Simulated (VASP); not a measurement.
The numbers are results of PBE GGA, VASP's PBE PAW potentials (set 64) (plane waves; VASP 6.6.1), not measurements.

A VASP calculation is set up with these files.

### INCAR
```
NELM=100   ! most electronic steps
LORBIT=10
MAGMOM=2*0.0 3*3.0
LASPH=.TRUE.   ! aspherical one-centre terms
SIGMA=0.02   ! width (eV)
EDIFF=1E-6   ! SCF stop (eV)
ISPIN=2   ! spin-polarised
ISMEAR=1
LREAL=.FALSE.   ! projection in real space or not
LCHARG=.FALSE.
SYSTEM=ZnCr3C
GGA=PE   ! PBE
LMAXMIX=4
LWAVE=.FALSE.
PREC=Accurate
ISIF=2   ! forces and stress, cell fixed
ENCUT=520   ! plane-wave cut-off (eV)
ALGO=Normal   ! blocked Davidson
```

File POSCAR:
```
ZnCr3C
1
    3.9941610000     0.0000000000     0.0000000000
    0.0000000000     3.9941610000     0.0000000000
    0.0000000000     0.0000000000     3.9941610000
Zn C Cr
1 1 3
Direct
  0.0000000000   0.0000000000   0.0000000000
  0.5000000000   0.5000000000   0.5000000000
  0.0000000000   0.5000000000   0.5000000000
  0.5000000000   0.5000000000   0.0000000000
  0.5000000000   0.0000000000   0.5000000000
```

### KPOINTS
```
Automatic mesh
0
Gamma
5 5 5
0 0 0
```

POTCAR, in this order: Zn C Cr_pv (PBE.64 set). Program: vasp_std.

Output

OUTCAR:
```
 ion  position               nearest neighbor table
   1  0.000  0.000  0.000-   3 2.82   4 2.82   5 2.82   3 2.82   5 2.82   3 2.82   4 2.82   3 2.82
                             4 2.82   5 2.82   5 2.82   4 2.82
   2  0.500  0.500  0.500-   3 2.00   4 2.00   5 2.00   4 2.00   5 2.00   3 2.00
   3  0.000  0.500  0.500-   2 2.00   2 2.00   4 2.82   5 2.82   1 2.82   4 2.82   1 2.82   5 2.82
                             1 2.82   1 2.82   4 2.82   5 2.82   4 2.82   5 2.82
   4  0.500  0.500  0.000-   2 2.00   2 2.00   3 2.82   5 2.82   1 2.82   3 2.82   5 2.82   1 2.82
                             5 2.82   5 2.82   1 2.82   3 2.82   3 2.82   1 2.82
   5  0.500  0.000  0.500-   2 2.00   2 2.00   3 2.82   4 2.82   1 2.82   4 2.82   1 2.82   3 2.82
                             4 2.82   4 2.82   1 2.82   3 2.82   1 2.82   3 2.82
  LATTYP: Found a simple cubic cell.
 ALAT       =     3.9941610000
 Subroutine PRICEL returns:
 Original cell was already a primitive cell.
 Subroutine GETGRP returns: Found 48 space group operations
The static configuration has the point symmetry O_h .
The dynamic configuration has the point symmetry O_h .
The overall configuration has the point symmetry O_h .
 Subroutine INISYM returns: Found 48 space group operations
 Subroutine IBZKPT returns following result:
 Found     10 irreducible k-points:

 Following reciprocal coordinates:
            Coordinates               Weight
  0.000000  0.000000  0.000000      1.000000
...
```

OSZICAR:
```
...
DAV:   4    -0.461174696176E+02   -0.19272E+01   -0.19029E+01  1636   0.296E+01
DAV:   5    -0.461680019570E+02   -0.50532E-01   -0.50501E-01  1744   0.449E+00    0.298E+01
DAV:   6    -0.389056153058E+02    0.72624E+01   -0.63909E+01  1784   0.635E+01    0.145E+01
DAV:   7    -0.379636406562E+02    0.94197E+00   -0.12130E+01  1636   0.322E+01    0.659E+00
DAV:   8    -0.379130208691E+02    0.50620E-01   -0.78687E-01  1632   0.750E+00    0.277E+00
DAV:   9    -0.378702572664E+02    0.42764E-01   -0.17278E-01  1612   0.306E+00    0.939E-01
DAV:  10    -0.378683238058E+02    0.19335E-02   -0.16327E-02  1852   0.114E+00    0.784E-01
DAV:  11    -0.378730878044E+02   -0.47640E-02   -0.30832E-03  1756   0.383E-01    0.169E+00
DAV:  12    -0.378673373640E+02    0.57504E-02   -0.13820E-03  1680   0.265E-01    0.534E-01
DAV:  13    -0.378664376931E+02    0.89967E-03   -0.64986E-04  2000   0.175E-01    0.501E-01
DAV:  14    -0.378651362829E+02    0.13014E-02   -0.38551E-04  1928   0.114E-01    0.609E-01
DAV:  15    -0.378644478118E+02    0.68847E-03   -0.11884E-04  1796   0.735E-02    0.549E-01
DAV:  16    -0.378644733188E+02   -0.25507E-04   -0.56341E-05  1816   0.397E-02    0.524E-01
DAV:  17    -0.378639439151E+02    0.52940E-03   -0.40878E-04  1824   0.109E-01    0.464E-01
DAV:  18    -0.378637150690E+02    0.22885E-03   -0.12523E-04  2052   0.548E-02    0.504E-01
DAV:  19    -0.378634855574E+02    0.22951E-03   -0.19287E-05  1704   0.240E-02    0.558E-01
DAV:  20    -0.378642170840E+02   -0.73153E-03   -0.87868E-04  1808   0.163E-01    0.461E-01
DAV:  21    -0.378650706447E+02   -0.85356E-03   -0.25160E-04  1796   0.102E-01    0.470E-01
DAV:  22    -0.378662732308E+02   -0.12026E-02   -0.42682E-04  1700   0.121E-01    0.544E-01
DAV:  23    -0.378671808919E+02   -0.90766E-03   -0.38548E-04  1892   0.104E-01    0.496E-01
DAV:  24    -0.378679834733E+02   -0.80258E-03   -0.14385E-04  1668   0.680E-02    0.641E-01
DAV:  25    -0.378687227471E+02   -0.73927E-03   -0.63159E-05  1728   0.484E-02    0.844E-01
DAV:  26    -0.378686203090E+02    0.10244E-03   -0.74090E-06  1440   0.222E-02    0.820E-01
DAV:  27    -0.378678150312E+02    0.80528E-03   -0.62102E-05  1656   0.510E-02    0.615E-01
DAV:  28    -0.378676771266E+02    0.13790E-03   -0.27980E-05  1876   0.310E-02    0.556E-01
DAV:  29    -0.378670465231E+02    0.63060E-03   -0.44347E-04  1816   0.121E-01    0.423E-01
DAV:  30    -0.378665004638E+02    0.54606E-03   -0.20541E-04  1964   0.811E-02    0.509E-01
DAV:  31    -0.378661562129E+02    0.34425E-03   -0.29774E-05  1808   0.325E-02    0.580E-01
DAV:  32    -0.378661108225E+02    0.45390E-04   -0.15752E-06  1140   0.740E-03    0.588E-01
DAV:  33    -0.378661488251E+02   -0.38003E-04   -0.34103E-07   812   0.426E-03    0.581E-01
DAV:  34    -0.378663188827E+02   -0.17006E-03   -0.63269E-06  1308   0.152E-02    0.547E-01
DAV:  35    -0.378664212127E+02   -0.10233E-03   -0.32296E-06  1284   0.103E-02    0.522E-01
DAV:  36    -0.378666289592E+02   -0.20775E-03   -0.74515E-06  1436   0.177E-02    0.473E-01
DAV:  37    -0.378667233175E+02   -0.94358E-04   -0.66130E-06  1556   0.142E-02    0.456E-01
DAV:  38    -0.378671281680E+02   -0.40485E-03   -0.41986E-05  1752   0.411E-02    0.406E-01
DAV:  39    -0.378675874483E+02   -0.45928E-03   -0.96940E-05  1844   0.583E-02    0.466E-01
DAV:  40    -0.378677538816E+02   -0.16643E-03   -0.15501E-05  1844   0.220E-02    0.507E-01
DAV:  41    -0.378676743647E+02    0.79517E-04   -0.20945E-06  1120   0.104E-02    0.491E-01
DAV:  42    -0.378675179751E+02    0.15639E-03   -0.59459E-06  1404   0.157E-02    0.457E-01
DAV:  43    -0.378671877056E+02    0.33027E-03   -0.32184E-05  1756   0.360E-02    0.414E-01
DAV:  44    -0.378668228517E+02    0.36485E-03   -0.49637E-05  1888   0.426E-02    0.439E-01
DAV:  45    -0.378667563908E+02    0.66461E-04   -0.60244E-06  1548   0.136E-02    0.452E-01
DAV:  46    -0.378670433052E+02   -0.28691E-03   -0.21359E-05  1564   0.319E-02    0.411E-01
DAV:  47    -0.378678555780E+02   -0.81227E-03   -0.18373E-04  1804   0.871E-02    0.529E-01
DAV:  48    -0.378688418618E+02   -0.98628E-03   -0.14134E-04  1856   0.699E-02    0.802E-01
DAV:  49    -0.378703762697E+02   -0.15344E-02   -0.15416E-04  1844   0.759E-02    0.116E+00
DAV:  50    -0.378726845015E+02   -0.23082E-02   -0.21515E-04  1868   0.880E-02    0.156E+00
DAV:  51    -0.378751582116E+02   -0.24737E-02   -0.12775E-04  1696   0.714E-02    0.190E+00
DAV:  52    -0.378747622191E+02    0.39599E-03   -0.11916E-05  1492   0.289E-02    0.187E+00
DAV:  53    -0.378735282834E+02    0.12339E-02   -0.23691E-05  1732   0.319E-02    0.172E+00
DAV:  54    -0.378752283175E+02   -0.17000E-02   -0.34486E-05  1664   0.422E-02    0.192E+00
DAV:  55    -0.378767969115E+02   -0.15686E-02   -0.51463E-05  1884   0.422E-02    0.211E+00
DAV:  56    -0.378775002008E+02   -0.70329E-03   -0.11648E-05  1708   0.195E-02    0.219E+00
DAV:  57    -0.378758582840E+02    0.16419E-02   -0.28871E-05  1648   0.361E-02    0.202E+00
DAV:  58    -0.378757931567E+02    0.65127E-04   -0.19883E-06  1124   0.910E-03    0.201E+00
DAV:  59    -0.378774195609E+02   -0.16264E-02   -0.93947E-05  1816   0.593E-02    0.217E+00
DAV:  60    -0.378803109044E+02   -0.28913E-02   -0.91159E-05  1728   0.616E-02    0.239E+00
DAV:  61    -0.378745420159E+02    0.57689E-02   -0.29711E-04  1644   0.119E-01    0.188E+00
DAV:  62    -0.378770548815E+02   -0.25129E-02   -0.73445E-05  1608   0.686E-02    0.213E+00
DAV:  63    -0.378752972395E+02    0.17576E-02   -0.24985E-05  1604   0.356E-02    0.195E+00
DAV:  64    -0.378754154300E+02   -0.11819E-03   -0.36018E-06  1252   0.139E-02    0.195E+00
DAV:  65    -0.378726256629E+02    0.27898E-02   -0.11105E-04  1692   0.665E-02    0.160E+00
DAV:  66    -0.378729353779E+02   -0.30971E-03   -0.29030E-05  1648   0.360E-02    0.161E+00
DAV:  67    -0.378719359241E+02    0.99945E-03   -0.19161E-05  1548   0.273E-02    0.147E+00
DAV:  68    -0.378715752306E+02    0.36069E-03   -0.68791E-06  1468   0.161E-02    0.141E+00
DAV:  69    -0.378710614941E+02    0.51374E-03   -0.10532E-05  1664   0.214E-02    0.132E+00
DAV:  70    -0.378684724503E+02    0.25890E-02   -0.30788E-04  1744   0.114E-01    0.788E-01
DAV:  71    -0.378665403069E+02    0.19321E-02   -0.86899E-04  1840   0.184E-01    0.470E-01
DAV:  72    -0.378660550050E+02    0.48530E-03   -0.21451E-04  2024   0.850E-02    0.590E-01
DAV:  73    -0.378651072647E+02    0.94774E-03   -0.12297E-04  1784   0.692E-02    0.632E-01
DAV:  74    -0.378647416009E+02    0.36566E-03   -0.35046E-05  1772   0.334E-02    0.599E-01
DAV:  75    -0.378647728680E+02   -0.31267E-04   -0.26359E-06  1128   0.110E-02    0.598E-01
DAV:  76    -0.378644952320E+02    0.27764E-03   -0.18426E-05  1624   0.261E-02    0.561E-01
DAV:  77    -0.378645416657E+02   -0.46434E-04   -0.17029E-06   980   0.103E-02    0.563E-01
DAV:  78    -0.378643831340E+02    0.15853E-03   -0.55053E-06  1272   0.154E-02    0.543E-01
DAV:  79    -0.378643878268E+02   -0.46928E-05   -0.88618E-06  1444   0.141E-02    0.532E-01
DAV:  80    -0.378641385600E+02    0.24927E-03   -0.20228E-05  1688   0.269E-02    0.507E-01
DAV:  81    -0.378644479050E+02   -0.30935E-03   -0.21414E-05  1748   0.315E-02    0.517E-01
DAV:  82    -0.378641453961E+02    0.30251E-03   -0.24302E-05  1688   0.321E-02    0.493E-01
DAV:  83    -0.378640483345E+02    0.97062E-04   -0.59561E-06  1412   0.133E-02    0.491E-01
DAV:  84    -0.378640039608E+02    0.44374E-04   -0.20447E-06   992   0.808E-03    0.490E-01
DAV:  85    -0.378639999660E+02    0.39948E-05   -0.15029E-06   760   0.832E-03    0.492E-01
DAV:  86    -0.378641114456E+02   -0.11148E-03   -0.39435E-05  1732   0.325E-02    0.503E-01
DAV:  87    -0.378641182807E+02   -0.68351E-05   -0.14635E-06  1064   0.905E-03    0.503E-01
DAV:  88    -0.378641311565E+02   -0.12876E-04   -0.14505E-07   744   0.292E-03    0.503E-01
DAV:  89    -0.378641394776E+02   -0.83211E-05   -0.46284E-07   744   0.413E-03    0.505E-01
DAV:  90    -0.378641641901E+02   -0.24713E-04   -0.30208E-07   752   0.306E-03    0.507E-01
DAV:  91    -0.378641860678E+02   -0.21878E-04   -0.33532E-06   896   0.118E-02    0.503E-01
DAV:  92    -0.378641862802E+02   -0.21237E-06   -0.29858E-07   744   0.429E-03
   1 F= -.37864186E+02 E0= -.37864200E+02  d E =0.407308E-04  mag=     4.9775
```

**OUTCAR**
```
------------------------ aborting loop because EDIFF is reached ----------------------------------------
  FORCE on cell =-STRESS in cart. coord.  units (eV):
  Direction    XX          YY          ZZ          XY          YZ          ZX
  --------------------------------------------------------------------------------------
  Total       -3.8745354     -3.8745354     -3.8745354      0.0000000     -0.0000000      0.0000000
  in kB      -97.4212092    -97.4212092    -97.4212092      0.0000000     -0.0000000      0.0000000
  external PRESSURE =     -97.4212092 kB  Pullay stress =       0.0000000 kB
  volume of cell :       63.72
      direct lattice vectors                 reciprocal lattice vectors
     3.994161000  0.000000000  0.000000000     0.250365471  0.000000000  0.000000000
     0.000000000  3.994161000  0.000000000     0.000000000  0.250365471  0.000000000
     0.000000000  0.000000000  3.994161000     0.000000000  0.000000000  0.250365471
 POSITION                                       TOTAL-FORCE (eV/Angst)
 -----------------------------------------------------------------------------------
      0.00000      0.00000      0.00000         0.000000      0.000000      0.000000
      1.99708      1.99708      1.99708         0.000000      0.000000      0.000000
      0.00000      1.99708      1.99708         0.000000      0.000000      0.000000
      1.99708      1.99708      0.00000         0.000000      0.000000      0.000000
      1.99708      0.00000      1.99708         0.000000      0.000000      0.000000
 -----------------------------------------------------------------------------------
    total drift:                                0.000000      0.000000     -0.000000
  FREE ENERGIE OF THE ION-ELECTRON SYSTEM (eV)
  ---------------------------------------------------
  free  energy   TOTEN  =       -37.8641862802 eV

  energy  without entropy=      -37.8642270110  energy(sigma->0) =      -37.86419986

 total charge

# of ion       s       p       d       tot
------------------------------------------
    1        0.583   0.488   9.711  10.782
    2        0.896   1.560   0.000   2.456
    3        0.311   6.322   4.150  10.783
    4        0.311   6.322   4.150  10.783
    5        0.311   6.322   4.150  10.783
--------------------------------------------------
tot          2.413  21.013  22.161  45.588

 magnetization (x)

# of ion       s       p       d       tot
------------------------------------------
    1       -0.035  -0.048   0.035  -0.049
    2       -0.016  -0.091   0.000  -0.108
    3        0.009   0.011   1.677   1.697
    4        0.009   0.011   1.677   1.697
    5        0.009   0.011   1.677   1.697
--------------------------------------------------
tot         -0.025  -0.106   5.067   4.936
```
(Selected blocks of OUTCAR.)

OUTCAR:
```
 val. band max:        6.8217909673   @ k =   0.4000   0.2000   0.2000

 cond. band min:       6.8691455471   @ k =   0.4000   0.4000   0.2000


 Fermi energy:         6.8632833786

 spin component 1

 k-point     1 :       0.0000    0.0000    0.0000
  band No.  band energies     occupation
      1     -36.9661      1.00000
      2     -36.9661      1.00000
      3     -36.9661      1.00000
      4     -36.8208      1.00000
      5     -36.8208      1.00000
      6     -36.8208      1.00000
      7     -36.7402      1.00000
      8     -36.7402      1.00000
      9     -36.7402      1.00000
     10      -5.5956      1.00000
     11       0.1928      1.00000
     12       0.1928      1.00000
     13       0.2826      1.00000
     14       0.2826      1.00000
     15       0.2826      1.00000
     16       0.2850      1.00000
     17       4.3785      1.00000
     18       4.3786      1.00000
     19       4.3786      1.00000
     20       4.5289      1.00000
     21       4.5289      1.00000
     22       4.5289      1.00000
     23       4.7061      1.00000
     24       4.7061      1.00000
     25       6.6165      1.00000
     26       6.6165      1.00000
     27       6.6165      1.00000
     28       6.7557      1.00000
     29       6.7557      1.00000
     30       7.6143      0.00000
     31       7.9430      0.00000
     32       7.9430      0.00000
     33       7.9430      0.00000
     34      10.9596      0.00000
     35      11.0318      0.00000
     36      11.0318      0.00000

 k-point     2 :       0.2000    0.0000    0.0000
  band No.  band energies     occupation
      1     -36.9541      1.00000
      2     -36.9541      1.00000
      3     -36.9457      1.00000
      4     -36.8244      1.00000
      5     -36.8244      1.00000
      6     -36.8217      1.00000
      7     -36.7630      1.00000
      8     -36.7486      1.00000
      9     -36.7486      1.00000
     10      -5.3498      1.00000
...
```

The electronic loop stopped because the energy change fell below EDIFF, but the charge-density residual (last column of OSZICAR) was still about 0.05 and had stopped falling. The density is thus not fully self-consistent, and the energy and moment are less certain than EDIFF suggests. The moments were started parallel, and other spin orders were not tried in this run. The result is a metal: the level listed as the conduction band minimum is partly filled, so the two band edges in OUTCAR don't mark a gap.

The structure was generated: ZnCr3C was put into the cubic-perovskite type (Pm-3m), which need not be its known phase. The cell was not relaxed at this level. The k-mesh is coarse (spacing up to 0.31 per Å, 2π included), so the numbers may not be converged in it. The run is one of a series of settings (ISMEAR = 1, SIGMA = 0.02 against the base run), some of them coarse on purpose.
